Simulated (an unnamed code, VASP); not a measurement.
# MoS2: VASP beside the unnamed code

One calculation is typed for both programs; each brings its own data sets. How far apart do they land? The cell is taken from a series of runs on this material, whose earlier steps may have relaxed, scaled, displaced or heated it; both programs get it as it stands.

Calculated with the unnamed code; plane waves, with VASP 6.6.1 beside it; PBE and PBE, spin-orbit coupling.

### 1. The structure

The cell holds 3 atoms: 1 Mo and 2 S. Cell: a = 3.185 Å, b = 3.185 Å, c = 29.500 Å, α = 90.0°, β = 90.0°, γ = 120.0°. Vacuum lies along c.

### 2. The unnamed code: single point, PBE, pair 1

The unnamed code runs on its default PAW (the set named soft_2) files.

A single point takes one fixed geometry, so differences don't come from the geometry; what else differs is listed under the comparison.

The input, input.yaml:

```yaml
crystal:
  lattice:
    - [3.1851833438, 0.0, 0.0]
    - [-1.5925916719, 2.7584496915, 0.0]
    - [0.0, 0.0, 29.5]
  atoms:
    - { symbol: Mo, position: [0.3333333333, 0.6666666667, 0.5] }
    - { symbol: S, position: [0.6666666667, 0.3333333333, 0.5529690683] }
    - { symbol: S, position: [0.6666666667, 0.3333333333, 0.4470309317] }
  periodic: [true, true, false]
kpoints:
  mp_grid: { grid: [12, 12, 1] }
hamiltonian:
  xc: pbe
scf:
  occupations: { method: fixed }
  n_extra_bands: 127
output:
  wannier:
    kmesh: [24, 24, 1]
    projections: [{ species: Mo, l: d, shell: 4 }, { species: S, l: p, shell: 3 }]
    minimise: true
    write_hr: true
    seedname: w
    conv_tol: 1.0e-07
    max_iter: 4000
    disentanglement:
      window: [-11.84, -0.09]
      frozen_window: [-11.84, -3.09]
      conv_tol: 1.0e-08
```

Command:

```console
$ dft run input.yaml --threads 12 --pin off --max-ram 27648MiB --backend cpu --events-out ev --progress --plain --runs-dir out
```

Numbers of over 12 decimals in the logs are rounded to 6 here.

What it wrote:

```text
scf.n_extra_bands = 127 over 13 filled bands (N_el = 26.0): the run solves 140 bands
Engine: dft, x86_64-unknown-linux-gnu
Pseudopotentials: kind: paw
Pseudopotential: Mo, paw, valence charge 14, recommended cutoff 420 eV (normal), Mo.paw
Pseudopotential: S, paw, valence charge 6, recommended cutoff 420 eV (normal), S.paw
Functional definition: PBE
  parameter kappa = 0.804
  parameter beta = 0.066725
  exchange = pbe_x(kappa = kappa, mu = beta*pi^2/3)
  correlation = pbe_c(beta = beta)
Crystal: 3 atoms, lattice volume = 259.192 Å³
Basis set: ecut = 420 eV, 5127 PW (Γ)
Bands: 140, of which v1, the nominal top of the filled ones, is band 13 counted from 1 (12 counted from 0)
Symmetry: 12 space group operations
Space group: P-6m2 (ITA 187), of the structure as read, at distance tolerance 6.4e-5 Å
k-points: 19 of 144 (time reversal used)
Non-local potential: Mo, projectors of the file, l = 0: 3, l = 1: 2, l = 2: 2, l = 3: 1
Non-local potential: S, projectors of the file, l = 0: 2, l = 1: 2, l = 2: 2
PAW form: soft (Blöchl's): semilocal exchange-correlation on the pseudo side does not see the compensation charge
PAW one-centre angular grid: Mo, 590 points (default); XC on 64 Gauss nodes
PAW one-centre angular grid: S, 110 points (default); XC on 64 Gauss nodes
Initial density: superposition of atomic densities (neutral atoms: chi_scale 0, normalization atom), corrected by the library's trained network
Initial wavefunctions: pseudopotential atomic-orbital guess
Functional: x = pbe(κ = 0.804, μ = 0.219515), c = pbe(β = 0.066725)
SCF iter   1: F=—  HF=-6762.807985 eV  |F-HF|=—  |Δ(HF+E_count)|=         —  Δρ=2.44e-3  dr2=4.32e-3  ethr=1.77e-3  ⟨swp⟩=5.4  Hψ=9675  notcnv=0  defer=2365
preconditioner: auto → none  [insulator: Δε(μ)=1.645 eV  Ē_g=30.665 eV  n_scr=16 (ndim 8)  ℏωp=9.8 eV  f_vac=0.762  ε∞_Penn≈1.1]
SCF iter   2: F=—  HF=-6762.813549 eV  |F-HF|=—  |Δ(HF+E_count)|=   5.56e-3  Δρ=1.37e-3  dr2=3.19e-3  ethr=1.66e-5  ⟨swp⟩=4.1  Hψ=3554  notcnv=0  defer=2375
SCF iter   3: F=—  HF=-6762.817241 eV  |F-HF|=—  |Δ(HF+E_count)|=   3.69e-3  Δρ=1.42e-3  dr2=1.37e-2  ethr=1.23e-5  ⟨swp⟩=3.4  Hψ=720  notcnv=0  defer=2375  recentre
SCF iter   4: F=—  HF=-6762.815636 eV  |F-HF|=—  |Δ(HF+E_count)|=   1.61e-3  Δρ=5.41e-4  dr2=1.94e-4  ethr=1.23e-5  ⟨swp⟩=2.9  Hψ=590  notcnv=0  defer=2375
SCF iter   5: F=—  HF=-6762.816145 eV  |F-HF|=—  |Δ(HF+E_count)|=   5.09e-4  Δρ=2.86e-5  dr2=2.94e-6  ethr=7.45e-7  ⟨swp⟩=3.3  Hψ=725  notcnv=0  defer=2375
SCF iter   6: F=—  HF=-6762.816025 eV  |F-HF|=—  |Δ(HF+E_count)|=   1.20e-4  Δρ=1.53e-5  dr2=6.71e-7  ethr=1.13e-8  ⟨swp⟩=3.7  Hψ=1193  notcnv=0  defer=2371
SCF iter   7: F=-6762.816026 eV  HF=-6762.816026 eV  |F-HF|=4.85e-8  |Δ(HF+E_count)|=   5.33e-7  Δρ=3.57e-6  dr2=3.35e-8  ethr=3.85e-10  ⟨swp⟩=25.9  Hψ=46161  notcnv=0
SCF 1 converged in 7 iterations: F = -6762.816026 eV  dr2 = 3.35e-8
  greatest PAW one-centre occupation: 0.998 electrons in one spin orbital (limit 2), on the Mo atom at site 0 (counted from 0), in its partial waves of l = 0
NSCF: frozen V_eff on 64 k-points
the Wannier pass solved 64 of the 576 points of its mesh, and has the states at the others by symmetry: states obtained by the crystal's operations at points that were solved too leave a residual of 6.09e-13 eV (read by the count's bands and the next), within 8.33e-6 eV
SCF converged after 7 iterations
Free energy (F): -6762.816026 eV
Harris-Foulkes:  -6762.816026 eV  (|F-HF|=4.85e-8)
Internal energy: -6762.816026 eV  (E = F + TS)
E sigma→0 (E₀):  -6762.816026 eV
Fermi energy:    -5.939281 eV
--- Per-component energies (eV) ---
  E_band       = -576.059408
  E_kinetic    = 654.875480
  E_local      = -43192.775975  (includes V_loc(G=0)·N_el)
  E_nonlocal   = 199.059728
  E_hartree    = 21160.185851
  E_xc         = -378.027607
  E_vxc        = -404.334311  (∫ρ·V_xc dr)
  E_paw        = -4401.469095  (= ΣΔE_a)
  E_vpaw       = -153.265860  (= ΣTr[D̂ρ^β])
  E_aug_tail   = 0.000042  (compensation charges beyond the density's cutoff)
  E_ewald      = 19195.335549
  E_smearing   = -0.000000  (= −TS)
  E_closure    = 0.000000  (closes the sum)
  Σ components = -6762.816026   (vs F -6762.816026, Δ=0.00e0)
--- Band table (eV; the first three rows and the last of 19) ---
  k-point 0: bands = [... 9 lower, -7.7046, -7.4462, -7.4462, -5.9393, -3.1884, -3.1884, -2.9404, -2.9404, ... 123 higher]
  k-point 1: bands = [... 9 lower, -8.1980, -7.6084, -7.1088, -5.9915, -3.3214, -3.2156, -3.0556, -3.0098, ... 123 higher]
  k-point 2: bands = [... 9 lower, -8.1460, -7.9909, -7.0159, -6.2260, -3.6444, -3.3749, -3.3237, -2.6000, ... 123 higher]
  k-point 18: bands = [... 9 lower, -9.4826, -8.8016, -8.0806, -5.9604, -4.2869, -2.8795, -2.4149, -1.0999, ... 123 higher]
  ° read free of the cell's end (the report's vacuum.weakly_bound_levels)
  °? not known for the slab's own: over its row's bound_up_to_ev there, or no deeper under its free states than its continued_xc_part_ev in size
Wannier search: line search 1 of at most 4000: gauge-dependent spread (as the search counts it) 1.0483678 Å², largest recent change 3.1e-1 Å² and fall left 2.7e-5 Å² against conv_tol 1.0e-7 Å², 0 stops escaped
```

The job ended after 28 s (12 threads of Intel Xeon 6975P-C (Granite Rapids), shared host; peak memory 7.4 GiB).

In the SCF lines HF is the Harris–Foulkes energy and dr2 the Hartree energy of the density residual, in eV; the loop may stop once dr2 is under the threshold and the program's other checks hold. Hψ counts applications of the Hamiltonian.

### 3. VASP: single point, PBE, pair 1

The same cell, functional and mesh now go to VASP, with its own data sets.

Lines of VASP's logs that name or quote its potential files are left out.

The input, INCAR:

```
SYSTEM = MoS2
PREC = Accurate
ENCUT = 400
EDIFF = 1E-06
NELM = 120
ISMEAR = 0
SIGMA = 0.01
LREAL = .FALSE.
ALGO = Normal
GGA = PE
NBANDS = 19
LASPH = .TRUE.
LORBIT = 11
LWAVE = .FALSE.
LCHARG = .FALSE.
ISIF = 2
LDIPOL = .TRUE.
IDIPOL = 3
DIPOL = 0.5 0.5 0.5
LVHAR = .TRUE.
GGA_COMPAT = .FALSE.
EFERMI = MIDGAP
NELMDL = -8
KPAR = 2
```

The input, POSCAR:

```
MoS2
1.0
    3.1851833438      0.0000000000      0.0000000000
   -1.5925916719      2.7584496915      0.0000000000
    0.0000000000      0.0000000000     29.5000000000
Mo S
1 2
Direct
    0.3333333333      0.6666666667      0.5000000000
    0.6666666666      0.3333333334      0.5529690683
    0.6666666666      0.3333333334      0.4470309317
```

The input, KPOINTS:

```
Automatic mesh
0
Gamma
12 12 1
0 0 0
```

Potentials, in the order of the species: Mo_sv and S (PBE family, release 64).

Command:

```console
$ mpirun -np 2 vasp_std
```

What it wrote:

```text
[banner, memory and clock lines left out]
running    2 mpi-ranks, on    1 nodes
 distrk:  each k-point on    1 cores,    2 groups
 distr:  one band on    1 cores,    1 groups

 POSCAR found type information on POSCAR MoS
 POSCAR found :  2 types and       3 ions
 LDA part: xc-table for (Slater+PW92), standard interpolation
 POSCAR, INCAR and KPOINTS ok, starting setup
 FFT: planning ... GRIDC
 FFT: planning ... GRID_SOFT
 FFT: planning ... GRID
 WAVECAR not read
 entering main loop
       N       E                     dE             d eps       ncg     rms          rms(c)
DAV:   1     0.132365090404E+03    0.13237E+03   -0.11877E+04  1026   0.843E+02
DAV:   2    -0.119755123204E+02   -0.14434E+03   -0.14137E+03  1018   0.196E+02
DAV:   3    -0.232496018002E+02   -0.11274E+02   -0.11233E+02  1008   0.521E+01
DAV:   4    -0.233742331940E+02   -0.12463E+00   -0.12429E+00   935   0.623E+00
DAV:   5    -0.233770509547E+02   -0.28178E-02   -0.28175E-02   986   0.877E-01
DAV:   6    -0.233771642768E+02   -0.11332E-03   -0.11332E-03   981   0.157E-01
DAV:   7    -0.233771694258E+02   -0.51490E-05   -0.51490E-05   990   0.298E-02
DAV:   8    -0.233771697113E+02   -0.28550E-06   -0.28537E-06   922   0.659E-03    0.234E+01
DAV:   9    -0.222752810946E+02    0.11019E+01   -0.12176E+01   775   0.210E+01    0.902E+00
DAV:  10    -0.220796025787E+02    0.19568E+00   -0.60879E+00   794   0.141E+01    0.590E+00
DAV:  11    -0.218531575992E+02    0.22644E+00   -0.12255E+00   809   0.667E+00    0.164E+00
DAV:  12    -0.218545768954E+02   -0.14193E-02   -0.42952E-02   882   0.127E+00    0.889E-01
DAV:  13    -0.218496181132E+02    0.49588E-02   -0.25505E-02   820   0.100E+00    0.163E-01
DAV:  14    -0.218492624816E+02    0.35563E-03   -0.83317E-04   905   0.200E-01    0.680E-02
[...]
DAV:  19    -0.218493462613E+02   -0.88274E-04   -0.63377E-06   849   0.115E-02    0.411E-03
DAV:  20    -0.218493786753E+02   -0.32414E-04   -0.61487E-07   726   0.272E-03    0.324E-03
DAV:  21    -0.218494074266E+02   -0.28751E-04   -0.24494E-06   730   0.566E-03    0.197E-03
DAV:  22    -0.218494224576E+02   -0.15031E-04   -0.52060E-07   683   0.275E-03    0.847E-04
DAV:  23    -0.218494268370E+02   -0.43794E-05   -0.10575E-07   631   0.109E-03    0.472E-04
DAV:  24    -0.218494316587E+02   -0.48218E-05   -0.14560E-07   662   0.110E-03    0.698E-04
DAV:  25    -0.218494330224E+02   -0.13637E-05   -0.26556E-08   532   0.850E-04    0.886E-05
DAV:  26    -0.218494336709E+02   -0.64843E-06   -0.69064E-09   481   0.340E-04
   1 F= -.21849434E+02 E0= -.21849434E+02  d E =0.000000E+00
```

From OUTCAR (step 3):

```text
ion  position               nearest neighbor table
   1  0.333  0.667  0.500-   2 2.41   3 2.41   2 2.41   3 2.41   2 2.41   3 2.41
   2  0.667  0.333  0.553-   1 2.41   1 2.41   1 2.41
   3  0.667  0.333  0.447-   1 2.41   1 2.41   1 2.41

  LATTYP: Found a hexagonal cell.
 ALAT       =     3.1851833438
 C/A-ratio  =     9.2616332612

 Subroutine GETGRP returns: Found 12 space group operations
 (whereof 12 operations were pure point group operations)

The static configuration has the point symmetry D_3h.

 Found     19 irreducible k-points:

   k-points           NKPTS =     19   k-points in BZ     NKDIM =     19   number of bands    NBANDS=     19

   dimension x,y,z NGX =    24 NGY =   24 NGZ =  192
   dimension x,y,z NGXF=    48 NGYF=   48 NGZF=  384

   ENCUT  =  400.0 eV  29.40 Ry    5.42 a.u.   5.19  5.19 48.11*2*pi/ulx,y,z

   NELECT =      26.0000    total number of electrons

 k-points in reciprocal lattice and weights: Automatic mesh
   0.00000000  0.00000000  0.00000000       0.007
   0.08333333  0.00000000  0.00000000       0.042
   0.16666667  0.00000000  0.00000000       0.042
   0.25000000  0.00000000  0.00000000       0.042
   0.33333333  0.00000000  0.00000000       0.042
   0.41666667  0.00000000  0.00000000       0.042
   0.50000000  0.00000000  0.00000000       0.021
   0.08333333  0.08333333  0.00000000       0.042
   0.16666667  0.08333333  0.00000000       0.083
[...]
0.33333333  0.25000000  0.00000000       0.083
   0.33333333  0.33333333  0.00000000       0.014

 dipolmoment           0.000000      0.000000      0.000000 electrons x Angstroem

 average (electrostatic) potential at core
       1 -84.8967       2 -94.5619       3 -94.5619

 E-fermi :  -2.4513

 k-point     1 :       0.0000    0.0000    0.0000
  band No.  band energies     occupation
    ...
      9      -5.8842      2.00000
     10      -5.0493      2.00000
     11      -4.7825      2.00000
     12      -4.7825      2.00000
     13      -3.2834      2.00000
     14      -0.5262      0.00000
     15      -0.5262      0.00000
     16      -0.2798      0.00000
     17      -0.2798      0.00000
     18       2.1159      0.00000
    ...

 k-point     2 :       0.0833    0.0000    0.0000
  band No.  band energies     occupation
    ...
      9      -5.7777      2.00000
     10      -5.5392      2.00000
     11      -4.9449      2.00000
     12      -4.4507      2.00000
     13      -3.3359      2.00000
     14      -0.6574      0.00000
     15      -0.5543      0.00000
     16      -0.3947      0.00000
     17      -0.3475      0.00000
     18       2.3022      0.00000
    ...

 k-point     3 :       0.1667    0.0000    0.0000
  band No.  band energies     occupation
    ...
      9      -6.1833      2.00000
     10      -5.4809      2.00000
     11      -5.3276      2.00000
     12      -4.3630      2.00000
     13      -3.5704      2.00000
     14      -0.9817      0.00000
     15      -0.7063      0.00000
     16      -0.6622      0.00000
     17       0.0627      0.00000
     18       2.7219      0.00000
    ...

  Total       -0.1426491     -0.1426491     -0.1533036      0.0000000      0.0000000      0.0000000
  in kB       -0.8817758     -0.8817758     -0.9476356      0.0000000      0.0000000      0.0000000
  external PRESSURE =      -0.9037290 kB  Pullay stress =       0.0000000 kB

  energy-cutoff  :      400.00
  volume of cell :      259.19
      direct lattice vectors                 reciprocal lattice vectors
     3.185183344  0.000000000  0.000000000     0.313953670  0.181261236  0.000000000
    -1.592591672  2.758449692  0.000000000     0.000000000  0.362522472  0.000000000
     0.000000000  0.000000000 29.500000000     0.000000000  0.000000000  0.033898305

 POSITION                                       TOTAL-FORCE (eV/Angst)
 -----------------------------------------------------------------------------------
     -0.00000      1.83897     14.75000         0.000000      0.000000      0.000000
      1.59259      0.91948     16.31259        -0.000000      0.000000     -0.009620
      1.59259      0.91948     13.18741        -0.000000      0.000000      0.009620
 -----------------------------------------------------------------------------------
    total drift:                                0.000000     -0.000000     -0.000000

  FREE ENERGIE OF THE ION-ELECTRON SYSTEM (eV)
  ---------------------------------------------------
  free  energy   TOTEN  =       -21.8494336709 eV

  energy  without entropy=      -21.8494336709  energy(sigma->0) =      -21.84943367

 vacuum level on the upper side and lower side of the slab         2.636         2.636

 total charge
# of ion       s       p       d       tot
------------------------------------------
    1        2.288   6.217   3.927  12.432
    2        1.363   2.336   0.000   3.699
    3        1.363   2.336   0.000   3.699
--------------------------------------------------
tot          5.014  10.889   3.927  19.830

[... 3 further parts left out ...]
```

This run has no spin polarisation, so a moment on Mo, if there is one, isn't seen.

### 4. Side by side

Known differences besides the potentials themselves: fixed occupations in the unnamed code, narrow Gaussian smearing in VASP; the unnamed code cuts the interaction across the vacuum, VASP repeats the sheet with a dipole correction (LDIPOL); the cutoff is 420 eV in the unnamed code and 400 eV in VASP. Total energies have different zeros and are not compared.

Both answers:

```tsv
quantity	unnamed code	VASP	difference
gap on the k mesh (eV)	1.652	1.664	-0.012
```

A gap on the mesh is an upper bound, since the band edges may lie between its points. Where the cell holds vacuum, a pressure given here is an average over it and none of the material.

### 5. VASP: single point, PBE, pair 2

With cell and atoms fixed, the geometry can't cause a difference; cores, projectors, grids and the points listed under the comparison can.

INCAR: that of step 3 with these lines changed.

```diff
@@ -5,4 +5,4 @@
 NELM = 120
-ISMEAR = 0
-SIGMA = 0.01
+ISMEAR = -1
+SIGMA = 0.02
 LREAL = .FALSE.
```

POSCAR is that of step 3.

KPOINTS is that of step 3.

Command:

```console
$ mpirun -np 2 vasp_std
```

What it wrote:

```text
[... set-up lines as in an earlier step ...]
 entering main loop
       N       E                     dE             d eps       ncg     rms          rms(c)
DAV:   1     0.132363151092E+03    0.13236E+03   -0.11877E+04  1026   0.843E+02
DAV:   2    -0.119755123204E+02   -0.14434E+03   -0.14139E+03  1018   0.196E+02
[... 7 cycles as in an earlier step ...]
DAV:  10    -0.220796025786E+02    0.19568E+00   -0.60879E+00   794   0.141E+01    0.590E+00
[... 1 cycle as in an earlier step ...]
DAV:  12    -0.218545768955E+02   -0.14193E-02   -0.42952E-02   882   0.127E+00    0.889E-01
[... 1 cycle as in an earlier step ...]
DAV:  14    -0.218492624815E+02    0.35563E-03   -0.83317E-04   905   0.200E-01    0.680E-02
[... 1 cycle as in an earlier step ...]
DAV:  16    -0.218489672641E+02    0.67294E-04   -0.16968E-04   918   0.654E-02    0.414E-02
[... 1 cycle as in an earlier step ...]
DAV:  18    -0.218492579870E+02   -0.82281E-04   -0.21304E-05   868   0.216E-02    0.559E-03
DAV:  19    -0.218493462612E+02   -0.88274E-04   -0.63377E-06   849   0.115E-02    0.411E-03
DAV:  20    -0.218493786754E+02   -0.32414E-04   -0.61487E-07   726   0.272E-03    0.324E-03
[... 3 cycles as in an earlier step ...]
DAV:  24    -0.218494316587E+02   -0.48217E-05   -0.14560E-07   662   0.110E-03    0.698E-04
DAV:  25    -0.218494330225E+02   -0.13638E-05   -0.26556E-08   532   0.850E-04    0.886E-05
DAV:  26    -0.218494336709E+02   -0.64839E-06   -0.69057E-09   481   0.340E-04
   1 F= -.21849434E+02 E0= -.21849434E+02  d E =-.196727E-19
```

OUTCAR, selected parts (step 5):

```text
  Total       -0.1426491     -0.1426491     -0.1533036      0.0000000      0.0000000     -0.0000000
  in kB       -0.8817758     -0.8817758     -0.9476355      0.0000000      0.0000000     -0.0000000
  external PRESSURE =      -0.9037291 kB  Pullay stress =       0.0000000 kB

 POSITION                                       TOTAL-FORCE (eV/Angst)
 -----------------------------------------------------------------------------------
     -0.00000      1.83897     14.75000         0.000000      0.000000      0.000000
      1.59259      0.91948     16.31259        -0.000000     -0.000000     -0.009620
      1.59259      0.91948     13.18741        -0.000000      0.000000      0.009620
 -----------------------------------------------------------------------------------
    total drift:                                0.000000     -0.000000     -0.000000

[... 4 parts as in an earlier step ...]

[... 1 further part left out ...]
[key lines of the parts left out:]
E-fermi :  -2.4513
```

### 6. The unnamed code: single point, PBE, pair 2

The same cell, functional, mesh and smearing now go to the unnamed code, which takes its cutoff from its data sets.

The cell is taken from a series of runs on this material, whose earlier steps may have relaxed, scaled, displaced or heated it; both programs get it as it stands.

input.yaml, the sections that differ from step 2:

```yaml
kpoints:
  mp_grid: { grid: [12, 12, 1] }
  band_path:
    path:
      - [0, 0, 0]
      - [0.5, 0, 0]
      - [0.3333333333333, 0.3333333333333, 0]
      - [0, 0, 0]
    npoints: 10
scf:
  occupations: { method: fermi_dirac, width: 0.02 }
  n_extra_bands: 127
output:
  eigenvalues: true
  fatbands: true
  write_density: true
  write_potential: true
  elf: true
  volumetric_format: npy
# crystal, hamiltonian: as in step 2
```

Command:

```console
$ dft run input.yaml --threads 12 --pin off --max-ram 27648MiB --backend cpu --events-out ev --progress --plain --runs-dir out
```

What it wrote:

```text
[...]
Crystal: 3 atoms, lattice volume = 259.192 Å³
Basis set: ecut = 420 eV, 5127 PW (Γ)
Bands: 140, of which v1, the nominal top of the filled ones, is band 13 counted from 1 (12 counted from 0)
Symmetry: 12 space group operations
[...]
k-points: 19 of 144 (time reversal used)
[...]
k-point 1: bands = [... 9 lower, -8.1979, -7.6084, -7.1088, -5.9915, -3.3214, -3.2156, -3.0555, -3.0098, ... 123 higher]
  k-point 2: bands = [... 9 lower, -8.1460, -7.9909, -7.0159, -6.2260, -3.6444, -3.3748, -3.3237, -2.6000, ... 123 higher]
  k-point 18: bands = [... 9 lower, -9.4826, -8.8016, -8.0806, -5.9604, -4.2869, -2.8795, -2.4148, -1.0999, ... 123 higher]
  ° read free of the cell's end (the report's vacuum.weakly_bound_levels)
[...]
[key lines of the parts left out:]
SCF converged after 7 iterations
Free energy (F): -6762.816026 eV
Fermi energy:    -5.112413 eV
```

Wall time 14 s (12 threads of Intel Xeon 6975P-C (Granite Rapids), shared host); peak memory 2.8 GiB.

### 7. Side by side

The two programs side by side:

```tsv
quantity	unnamed code	VASP	difference
gap on the k mesh (eV)	1.652	1.664	-0.012
```

A gap on the mesh is an upper bound, since the band edges may lie between its points. Where the cell holds vacuum, a pressure given here is an average over it and none of the material.

[end of part 1 of 2]

[Lines on the potential files, build, host, timing and source positions are cut from VASP's logs without a mark.]

[Logs are printed without paths, hosts, clocks, repeated set-up lines and the standing remarks that a program may print on its own settings, such as how far it seeks lower states.]

[Hosts, paths, dates, database ids (printed as entryN), source tags and the programs' standing remarks are cut or masked in the printed files.]

[VASP runs that did not converge can be left out without a line of their own.]
